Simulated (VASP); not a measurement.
**LiMnO2 (space group P1): computed properties**

Computed with PBEsol GGA, VASP's PBE PAW potentials (set 64) (plane waves; VASP).

```
Item                                                                                                                Value
---------------------------------------------  --------------------------------------------------------------------------
space group                                                                                                        P1 (1)
cell                                           a = 2.786 Å, b = 3.101 Å, c = 5.077 Å, α = 93.40°, β = 90.14°, γ = 116.23°
volume per atom                                                                                              9.82 Å³/atom
band gap (over mesh and band path)                                                                                1.25 eV
smallest direct gap (over mesh and band path)                                                                     1.32 eV
cell moment                                                                                                       0.00 μB
density                                                                                                        3.97 g/cm³
```

Space group P1 (No. 1); a = 2.786 Å, b = 3.101 Å, c = 5.077 Å, α = 93.40°, β = 90.14°, γ = 116.23°

| atom | site | symmetry | x | y | z |
|---|---|---|---|---|---|
| Li | 1a | 1 | 0.6754 | 0.3513 | 0.5855 |
| Mn | 1a | 1 | 0.9789 | 0.9621 | 0.0247 |
| O | 1a | 1 | 0.3690 | 0.7384 | 0.7827 |
| O | 1a | 1 | 0.6433 | 0.2814 | 0.2158 |
(The calculation used a cell of 8 atoms; values per cell refer to that cell.)

The run is antiferromagnetic: the two Mn atoms of the 8-atom cell carry opposite moments of about 3.4 μB, so the cell moment is zero. Other magnetic orders aren't compared here.

The structure comes from a computed database's LiMnO2 entry; how it stands against other phases isn't given here. It was relaxed first.
